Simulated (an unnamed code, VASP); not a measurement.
# NiGe: VASP beside the unnamed code

Wanted: the spread between two codes on one cell, functional and k mesh. The structure shown is the end of the unnamed-code relaxation below.

Calculated with the unnamed code; plane waves, with VASP 6.6.1 beside it; PBEsol.

### 1. The starting structure

It takes space group Pnma (No. 62, orthorhombic). Conventional cell: a = 5.065 Å, b = 3.360 Å, c = 5.354 Å, α = 90.00°, β = 90.00°, γ = 90.00°. Nearest to Ge lie 6 Ni at 2.25 to 2.37 Å. Nearest to Ni lie 6 Ge at 2.25 to 2.37 Å. Farther neighbours are not listed.

### 2. The unnamed code: relaxation, PBEsol

The unnamed code runs on its PAW soft_1 files.

This run makes the geometry at which the two programs are then compared.

Input file input.yaml:

```yaml
crystal:
  lattice:
    - [5.3026664909, 0.0, 0.0]
    - [0.0, 3.4488286012, 0.0]
    - [0.0, 0.0, 5.7336075009]
  atoms:
    - { symbol: Ge, position: [0.3113835704, 0.75, 0.0889439519] }
    - { symbol: Ge, position: [0.1886164296, 0.25, 0.5889439519] }
    - { symbol: Ge, position: [0.8113835704, 0.75, 0.4110560481] }
    - { symbol: Ge, position: [0.6886164296, 0.25, 0.9110560481] }
    - { symbol: Ni, position: [0.0071331939, 0.25, 0.1891699932] }
    - { symbol: Ni, position: [0.4928668061, 0.75, 0.6891699932] }
    - { symbol: Ni, position: [0.5071331939, 0.25, 0.3108300068] }
    - { symbol: Ni, position: [0.9928668061, 0.75, 0.8108300068] }
kpoints:
  mp_grid: { grid: [8, 13, 8] }
scf:
  occupations: { method: fermi_dirac, width: 0.05 }
hamiltonian:
  xc: pbesol
  pseudopotentials: { kind: paw, paw: { folder: soft_1 }, xc_functional: pbe }
basis:
  ecutwfc: 600
output:
  forces: true
  stress: true
relax:
  f_tol: 0.005
  max_steps: 70
  cell: { stress_tol: 0.02, p_target: 30 }
```

Run with:

```
dft run input.yaml --threads 4 --pin off --max-ram 10240MiB --backend cpu --events-out ev --progress --plain --runs-dir out
```

Numbers of over 12 decimals in the logs are rounded to 6 here.

The log of the run:

```text
Engine: dft, aarch64-unknown-linux-gnu
Pseudopotentials: kind: paw
Pseudopotential: Ge, paw, valence charge 14, recommended cutoff 420 eV (normal), soft_1/Ge.paw
Pseudopotential: Ni, paw, valence charge 18, recommended cutoff 420 eV (normal), soft_1/Ni.paw
Functional definition: PBEsol
  exchange = pbesol_x
  correlation = pbesol_c
Crystal: 8 atoms, lattice volume = 104.856 Å³
Basis set: ecut = 600 eV, 3503 PW (Γ), exchange–correlation on 90×60×96 points (8 copies of the dense FFT grid, shifted against one another)
Bands: 77, of which v1, the nominal top of the filled ones, is band 64 counted from 1 (63 counted from 0)
Symmetry: 8 space group operations
Space group: Pnma (ITA 62), of the structure as read, at distance tolerance 4.7e-5 Å
k-points: 175 of 832
Non-local potential: Ge, projectors of the file, l = 0: 2, l = 1: 2, l = 2: 3, l = 3: 1
Non-local potential: Ni, projectors of the file, l = 0: 3, l = 1: 2, l = 2: 3, l = 3: 1
PAW form: soft (Blöchl's): semilocal exchange-correlation on the pseudo side does not see the compensation charge
PAW frozen core: Ge, regenerated for the run's functional, and the local potential with it (the file was generated under x = pbe(κ = 0.804, μ = 0.219515), c = pbe(β = 0.066725))
PAW frozen core: Ni, regenerated for the run's functional, and the local potential with it (the file was generated under x = pbe(κ = 0.804, μ = 0.219515), c = pbe(β = 0.066725))
PAW one-centre angular grid: Ge, 590 points (default); XC on 64 Gauss nodes
PAW one-centre angular grid: Ni, 590 points (default); XC on 64 Gauss nodes
Initial density: superposition of atomic densities (chi_scale 0.1, normalization cell, long waves kept (reshape's long-wave potential 0.00 eV rms))
Initial wavefunctions: pseudopotential atomic-orbital guess
Functional: x = pbesol(κ = 0.804, μ = 0.123457), c = pbesol(β = 0.046)
SCF iter   1: F=—  HF=-40240.764973 eV  |F-HF|=—  |Δ(HF+E_count)|=         —  Δρ=1.53e-1  dr2=2.34e1  ethr=3.10e-3  ⟨swp⟩=4.4  Hψ=51298  notcnv=0  defer=234
preconditioner: auto → Kerker (q_TF=auto, 2.821 Å⁻¹)  [metal: Δε(μ)=0.023 eV  Ē_g=16.532 eV  σ=0.050 eV  W_gap=0.12  n_scr=38 (ndim 8)  ℏωp=35.5 eV  f_vac=0.000  D(μ)=2.06/eV (n_scr^D=10)]
SCF iter   2: F=—  HF=-40238.051339 eV  |F-HF|=—  |Δ(HF+E_count)|=    2.71e0  Δρ=4.74e-2  dr2=4.03e0  ethr=3.10e-3  ⟨swp⟩=3.0  Hψ=21883  notcnv=0  defer=811
SCF iter   3: F=—  HF=-40237.138876 eV  |F-HF|=—  |Δ(HF+E_count)|=   9.12e-1  Δρ=2.37e-2  dr2=1.09e0  ethr=3.10e-3  ⟨swp⟩=2.1  Hψ=16858  notcnv=0  defer=789
SCF iter   4: F=—  HF=-40236.942692 eV  |F-HF|=—  |Δ(HF+E_count)|=   1.96e-1  Δρ=1.10e-2  dr2=7.43e-2  ethr=8.49e-4  ⟨swp⟩=2.4  Hψ=19003  notcnv=0  defer=785
SCF iter   5: F=—  HF=-40236.935932 eV  |F-HF|=—  |Δ(HF+E_count)|=   6.76e-3  Δρ=5.57e-3  dr2=2.97e-2  ethr=5.80e-5  ⟨swp⟩=2.8  Hψ=27014  notcnv=0  defer=781
SCF iter   6: F=—  HF=-40236.933508 eV  |F-HF|=—  |Δ(HF+E_count)|=   2.42e-3  Δρ=1.12e-3  dr2=1.70e-3  ethr=2.32e-5  ⟨swp⟩=2.0  Hψ=14081  notcnv=0  defer=781
SCF iter   7: F=—  HF=-40236.933286 eV  |F-HF|=—  |Δ(HF+E_count)|=   2.22e-4  Δρ=3.50e-4  dr2=1.38e-4  ethr=1.33e-6  ⟨swp⟩=2.0  Hψ=21364  notcnv=0  defer=781
SCF iter   8: F=—  HF=-40236.933108 eV  |F-HF|=—  |Δ(HF+E_count)|=   1.79e-4  Δρ=1.41e-4  dr2=2.49e-5  ethr=1.08e-7  ⟨swp⟩=2.0  Hψ=21091  notcnv=0  defer=781
SCF iter   9: F=—  HF=-40236.933120 eV  |F-HF|=—  |Δ(HF+E_count)|=   1.25e-5  Δρ=2.81e-5  dr2=5.75e-7  ethr=1.94e-8  ⟨swp⟩=2.2  Hψ=21489  notcnv=0  defer=781
SCF iter  10: F=-40236.933120 eV  HF=-40236.933120 eV  |F-HF|=1.30e-8  |Δ(HF+E_count)|=   1.84e-7  Δρ=6.28e-6  dr2=3.34e-8  ethr=7.81e-11  ⟨swp⟩=4.3  Hψ=48301  notcnv=0
SCF 1 converged in 10 iterations: F = -40236.933120 eV  dr2 = 3.34e-8
  greatest PAW one-centre occupation: 1.001 electrons in one spin orbital (limit 2), on the Ni atom at site 7 (counted from 0), in its partial waves of l = 1
relax step   1: F+E_penalty+E_count = -40236.93311986 eV  Δ(F+E_penalty+E_count) = +0.000e0 eV  max|allowed force component| = 3.315e-3 eV/Å  Δτ_max = 0.0000 Å  P = +0.001 GPa  Ω = 104.856 Å³  (10 SCF iters, dr2 threshold 1.00e-7 eV, accepted)
[...]
relax step   5: F+E_penalty+E_count = -40235.80689070 eV  Δ(F+E_penalty+E_count) = +8.366e-3 eV  max|allowed force component| = 1.654e-2 eV/Å  Δτ_max = 0.0130 Å  P = +30.007 GPa  Ω = 91.120 Å³  energy of the carried Pulay correction = +2.011e-3 eV  (6 SCF iters, dr2 threshold 6.43e-8 eV, accepted)
[...]
relax step   6: F+E_penalty+E_count = -40235.80603249 eV  Δ(F+E_penalty+E_count) = +8.582e-4 eV  max|allowed force component| = 5.008e-3 eV/Å  Δτ_max = 0.0019 Å  P = +30.001 GPa  Ω = 91.115 Å³  energy of the carried Pulay correction = +2.012e-3 eV  (6 SCF iters, dr2 threshold 1.71e-8 eV, accepted)
[...]
relax step   7: F+E_penalty+E_count = -40235.80637572 eV  Δ(F+E_penalty+E_count) = -3.432e-4 eV  max|allowed force component| = 1.621e-4 eV/Å  Δτ_max = 0.0004 Å  P = +30.000 GPa  Ω = 91.116 Å³  energy of the carried Pulay correction = +2.011e-3 eV  (6 SCF iters, dr2 threshold 1.57e-9 eV, accepted)
[...]
relax step   8: F+E_penalty+E_count = -40235.80395377 eV  Δ(F+E_penalty+E_count) = +2.422e-3 eV  max|allowed force component| = 3.206e-4 eV/Å  Δτ_max = 0.0000 Å  P = +30.014 GPa  Ω = 91.116 Å³  stress off target by 1.87e-2 GPa  SCF on the basis re-selected at this cell (its energy is not comparable with the rows above)  (8 SCF iters)
basis re-selected at this cell: Δ(F+E_penalty+E_count) = +2.422e-3 eV, ΔP = +0.014 GPa vs the last step (what re-selecting the basis moved, of the pressure what is left beyond the Pulay correction that the steps carried, after the strain that the cell walked since its last selection, with what the two solves' SCF thresholds leave and, on support functions, any second-order correction that the steps lacked; it is no measure of the basis error at this ecutwfc). The dense FFT grid was sized anew with the basis: this SCF ran on 45×27×45 points, the steps before it on 45×30×48, so part of this shift can come from that change (see relax.cell in the input reference). [rest of the remark cut]
SCF converged after 8 iterations
Free energy (F): -40235.803954 eV
Harris-Foulkes:  -40235.803954 eV  (|F-HF|=1.46e-11)
Internal energy: -40235.788736 eV  (E = F + TS)
E sigma→0 (E₀):  -40235.796345 eV
Entropy (-TS):   -0.015218 eV (-1.902 meV/atom)
Fermi energy:    18.766011 eV
--- Per-component energies (eV) ---
  E_band       = -1208.467192
  E_kinetic    = 1773.918044
  E_local      = -18119.572109  (includes V_loc(G=0)·N_el)
  E_nonlocal   = 422.198115
  E_hartree    = 9577.277673
  E_xc         = -751.231901
  E_vxc        = -866.261098  (∫ρ·V_xc dr)
  E_paw        = -14388.316928  (= ΣΔE_a)
  E_vpaw       = -3573.306629  (= ΣTr[D̂ρ^β])
  E_aug_tail   = 0.001027  (compensation charges beyond the density's cutoff)
  E_ewald      = -18754.523565
  E_core_change = 4.460908  (= ΣΔE_core)
  E_smearing   = -0.015218  (= −TS)
  E_closure    = -0.000000  (closes the sum)
  Σ components = -40235.803954   (vs F -40235.803954, Δ=0.00e0)
--- Forces (eV/Å), atoms counted from 1 ---
  atom   1  Ge     0.00032063    -0.00000000    -0.00010209
  atom   2  Ge    -0.00032063    -0.00000000    -0.00010209
  atom   3  Ge     0.00032063     0.00000000     0.00010209
  atom   4  Ge    -0.00032063     0.00000000     0.00010209
  atom   5  Ni     0.00027909     0.00000000     0.00009704
  atom   6  Ni    -0.00027909     0.00000000     0.00009704
  atom   7  Ni     0.00027909    -0.00000000    -0.00009704
  atom   8  Ni    -0.00027909    -0.00000000    -0.00009704
  max |Σ_I F_I| component: 0.00e0 eV/Å
--- Stress (GPa, compression-positive) ---
       30.013478       0.000000      -0.000000
        0.000000      30.018683      -0.000000
       -0.000000      -0.000000      30.010206
  P = ⅓ Tr σ = 30.0141 GPa (300.141 kbar)
--- Relaxed structure (7 steps of the walk, 7 accepted, 1 SCFs on fresh bases) ---
  F+E_penalty+E_count = -40235.80395377 eV   max|allowed force component| = 3.206e-4 eV/Å   (the final SCF, on the basis selected at the relaxed cell)
  cell:  # Å, volume = 91.1164 Å³
    - [5.065412, 0, 0]
    - [0, 3.359969, 0]
    - [0, 0, 5.353604]
  atoms:
    - { symbol: Ge, position: [0.320514, 0.75, 0.095829] }
    - { symbol: Ge, position: [0.179486, 0.250000, 0.595829] }
    - { symbol: Ge, position: [0.820514, 0.75, 0.404171] }
    - { symbol: Ge, position: [0.679486, 0.250000, 0.904171] }
    - { symbol: Ni, position: [0.013860, 0.250000, 0.181262] }
    - { symbol: Ni, position: [0.486140, 0.75, 0.681262] }
    - { symbol: Ni, position: [0.513860, 0.250000, 0.318738] }
    - { symbol: Ni, position: [0.986140, 0.75, 0.818738] }
```

Run time: 3.8 min. Hardware: 4 threads of Arm Neoverse V2, shared host; peak memory 1.8 GiB.

### 3. VASP: single point, PBEsol

The same cell, functional, mesh and smearing now go to VASP, with its own data sets.

Lines of VASP's logs that name or quote its potential files are left out.

Input file INCAR:

```
SYSTEM = NiGe
PREC = Accurate
ENCUT = 600
EDIFF = 1E-06
NELM = 120
ISMEAR = -1
SIGMA = 0.05
LREAL = .FALSE.
ALGO = Normal
GGA = PS
NBANDS = 59
LASPH = .TRUE.
LORBIT = 11
LWAVE = .FALSE.
LCHARG = .FALSE.
ISIF = 2
GGA_COMPAT = .FALSE.
KPAR = 2
```

Input file POSCAR:

```
NiGe
1.0
    5.0654116873      0.0000000000      0.0000000000
    0.0000000000      3.3599694905      0.0000000000
    0.0000000000      0.0000000000      5.3536041405
Ge Ni
4 4
Direct
    0.3205137934      0.7500000000      0.0958285855
    0.1794862066      0.2500000000      0.5958285855
    0.8205137934      0.7500000000      0.4041714145
    0.6794862066      0.2500000000      0.9041714145
    0.0138598131      0.2500000000      0.1812621793
    0.4861401869      0.7500000000      0.6812621793
    0.5138598131      0.2500000000      0.3187378207
    0.9861401869      0.7500000000      0.8187378207
```

Input file KPOINTS:

```
Automatic mesh
0
Gamma
8 13 8
0 0 0
```

The projector-augmented-wave data sets are Ge_d and Ni (PBE family, release 64).

Run with:

```
mpirun -np 2 vasp_std
```

The log of the run:

```text
[banner, memory and clock lines left out]
running    2 mpi-ranks, on    1 nodes
 distrk:  each k-point on    1 cores,    2 groups
 distr:  one band on    1 cores,    1 groups

 POSCAR found type information on POSCAR GeNi
 POSCAR found :  2 types and       8 ions
|                                                                             |
|               ----> ADVICE to this user running VASP <----                  |
|                                                                             |
|     You enforced a specific xc type in the INCAR file but a different       |
|     [... a line on the potential file left out ...]
|     I HOPE YOU KNOW WHAT YOU ARE DOING!                                     |
|                                                                             |

 LDA part: xc-table for (Slater+PW92), standard interpolation
 POSCAR, INCAR and KPOINTS ok, starting setup
 FFT: planning ... GRIDC
 FFT: planning ... GRID_SOFT
 FFT: planning ... GRID
 WAVECAR not read
 entering main loop
       N       E                     dE             d eps       ncg     rms          rms(c)
DAV:   1     0.108852371353E+04    0.10885E+04   -0.42715E+04 24490   0.487E+03
DAV:   2     0.188941540870E+03   -0.89958E+03   -0.85301E+03 20650   0.106E+03
DAV:   3    -0.336909485767E+02   -0.22263E+03   -0.21241E+03 20664   0.299E+02
DAV:   4    -0.515494594275E+02   -0.17859E+02   -0.17546E+02 22746   0.974E+01
DAV:   5    -0.519972814952E+02   -0.44782E+00   -0.44656E+00 22625   0.176E+01    0.266E+01
DAV:   6    -0.558920607308E+02   -0.38948E+01   -0.74053E+01 25532   0.957E+01    0.277E+01
DAV:   7    -0.461643971268E+02    0.97277E+01   -0.27608E+01 22344   0.671E+01    0.408E+00
DAV:   8    -0.462520051034E+02   -0.87608E-01   -0.28991E+00 23411   0.108E+01    0.371E+00
DAV:   9    -0.461456617927E+02    0.10634E+00   -0.64231E-01 22528   0.849E+00    0.618E-01
DAV:  10    -0.461453387247E+02    0.32307E-03   -0.45958E-02 21897   0.229E+00    0.309E-01
DAV:  11    -0.461450129656E+02    0.32576E-03   -0.48266E-03 29935   0.475E-01    0.107E-01
DAV:  12    -0.461450123082E+02    0.65738E-06   -0.24583E-04 28271   0.149E-01    0.237E-02
DAV:  13    -0.461450119815E+02    0.32668E-06   -0.18590E-05 26928   0.442E-02    0.703E-03
DAV:  14    -0.461450112622E+02    0.71933E-06   -0.48083E-06 19237   0.158E-02
   1 F= -.46145011E+02 E0= -.46137448E+02  d E =-.151269E-01
```

From OUTCAR (step 3):

```text
ion  position               nearest neighbor table
   1  0.321  0.750  0.096-   8 2.25   7 2.28   7 2.28   5 2.33   5 2.33   6 2.37   4 2.68   4 2.68

  LATTYP: Found a simple orthorhombic cell.
 ALAT       =     3.3599694905
 B/A-ratio  =     1.5075766913
 C/A-ratio  =     1.5933490336

 Subroutine GETGRP returns: Found  8 space group operations
 (whereof  2 operations were pure point group operations)

The static configuration has the point symmetry S_2 .
 The point group associated with its full space group is D_2h.

 Found    175 irreducible k-points:

   k-points           NKPTS =    175   k-points in BZ     NKDIM =    175   number of bands    NBANDS=     59

   dimension x,y,z NGX =    40 NGY =   28 NGZ =   48
   dimension x,y,z NGXF=    80 NGYF=   56 NGZF=   96

   ENCUT  =  600.0 eV  44.10 Ry    6.64 a.u.  10.12  6.71 10.69*2*pi/ulx,y,z

   NELECT =      96.0000    total number of electrons

 k-points in reciprocal lattice and weights: Automatic mesh
   0.00000000  0.00000000  0.00000000       0.001
   0.12500000  0.00000000  0.00000000       0.002
   0.25000000  0.00000000  0.00000000       0.002
   0.37500000  0.00000000  0.00000000       0.002
   0.50000000  0.00000000  0.00000000       0.001
   0.00000000  0.07692308  0.00000000       0.002
   0.12500000  0.07692308  0.00000000       0.005
   0.25000000  0.07692308  0.00000000       0.005
   0.37500000  0.07692308  0.00000000       0.005
[...]
0.37500000  0.46153846  0.50000000       0.005
   0.50000000  0.46153846  0.50000000       0.002

 average (electrostatic) potential at core
       1 -67.9965       2 -67.9965       3 -67.9965       4 -67.9965       5 -80.7345
       6 -80.7345       7 -80.7345       8 -80.7345

 E-fermi :  11.1740

 k-point     1 :       0.0000    0.0000    0.0000
  band No.  band energies     occupation
    ...
     44       9.0848      2.00000
     45       9.4083      2.00000
     46       9.6214      2.00000
     47       9.9770      2.00000
     48      10.2799      2.00000
     49      12.0185      0.00000
     50      12.3042      0.00000
     51      15.2726      0.00000
     52      15.3835      0.00000
     53      15.5963      0.00000
    ...

 k-point     2 :       0.1250    0.0000    0.0000
  band No.  band energies     occupation
    ...
     44       9.0970      2.00000
     45       9.5396      2.00000
     46       9.7664      2.00000
     47       9.9654      2.00000
     48      10.1993      2.00000
     49      12.5025      0.00000
     50      12.5469      0.00000
     51      15.0377      0.00000
     52      15.4645      0.00000
     53      15.5306      0.00000
    ...

 k-point     3 :       0.2500    0.0000    0.0000
  band No.  band energies     occupation
    ...
     44       9.1491      2.00000
     45       9.3761      2.00000
     46       9.7293      2.00000
     47      10.4466      2.00000
     48      10.4698      2.00000
     49      13.1190      0.00000
     50      13.6278      0.00000
     51      14.2991      0.00000
     52      15.0997      0.00000
     53      15.5306      0.00000
    ...

  Total       17.1586675     17.1433361     17.1205817      0.0000000      0.0000000      0.0000000
  in kB      301.7156269    301.4460416    301.0459304      0.0000000      0.0000000      0.0000000
  external PRESSURE =     301.4025330 kB  Pullay stress =       0.0000000 kB

  energy-cutoff  :      600.00
  volume of cell :       91.12
      direct lattice vectors                 reciprocal lattice vectors
     5.065411687  0.000000000  0.000000000     0.197417320  0.000000000  0.000000000
     0.000000000  3.359969491  0.000000000     0.000000000  0.297621750  0.000000000
     0.000000000  0.000000000  5.353604140     0.000000000  0.000000000  0.186790053

 POSITION                                       TOTAL-FORCE (eV/Angst)
 -----------------------------------------------------------------------------------
      1.62353      2.51998      0.51303        -0.007551      0.000000      0.005235
      0.90917      0.83999      3.18983         0.007551     -0.000000      0.005235
      4.15624      2.51998      2.16377        -0.007551     -0.000000     -0.005235
      3.44188      0.83999      4.84058         0.007551     -0.000000     -0.005235
      0.07021      0.83999      0.97041         0.008093     -0.000000     -0.006878
      2.46250      2.51998      3.64721        -0.008093     -0.000000     -0.006878
      2.60291      0.83999      1.70640         0.008093     -0.000000      0.006878
      4.99521      2.51998      4.38320        -0.008093      0.000000      0.006878
 -----------------------------------------------------------------------------------
    total drift:                                0.000000      0.000000      0.000000

  FREE ENERGIE OF THE ION-ELECTRON SYSTEM (eV)
  ---------------------------------------------------
  free  energy   TOTEN  =       -46.1450112622 eV

  energy  without entropy=      -46.1298843488  energy(sigma->0) =      -46.13744781

 total charge
# of ion       s       p       d       tot
------------------------------------------
    1        1.137   1.348  10.152  12.637
    2        1.137   1.348  10.152  12.637
    3        1.137   1.348  10.152  12.637
    4        1.137   1.348  10.152  12.637
    5        0.525   0.708   8.549   9.782
    6        0.525   0.708   8.549   9.782
    7        0.525   0.708   8.549   9.782
    8        0.525   0.708   8.549   9.782
--------------------------------------------------
tot          6.646   8.227  74.805  89.678

[... 3 further parts left out ...]
```

This run has no spin polarisation, so a moment on Ni, if there is one, isn't seen.

### 4. Comparison

Known differences besides the potentials themselves: the data sets hold 128 valence electrons in the unnamed code (on its PAW soft_1 files) and 96 in VASP; the unnamed code makes its cores anew for this functional, VASP keeps those of its PBE data sets; the unnamed code's pressure holds a Pulay correction, VASP's none. Total energies have different zeros and are not compared.

Compared:

| quantity | unnamed code | VASP | difference |
| --- | --- | --- | --- |
| pressure (GPa) | 30.01 | 30.14 | -0.13 |

The largest component of a force difference here is 8 meV/Å.

### 5. What came out

```
difference in pressure (single point, PBEsol) : -0.13 GPa
```

The difference in pressure is -0.13 GPa (single point, PBEsol), within the 1 GPa picked in this series as the mark of a large difference. The data sets hold unlike numbers of valence electrons (128 in the unnamed code and 96 in VASP), so part of the differences may come from the potentials. How closely two codes agree says nothing of how well the functional describes the real material.

[Lines on the potential files, build, host, timing and source positions are cut from VASP's logs without a mark.]

[Logs are printed without paths, hosts, clocks, repeated set-up lines and the standing remarks that a program may print on its own settings, such as how far it seeks lower states.]

[Hosts, paths, dates, database ids (printed as entryN), source tags and the programs' standing remarks are cut or masked in the printed files.]

[VASP runs that did not converge can be left out without a line of their own.]
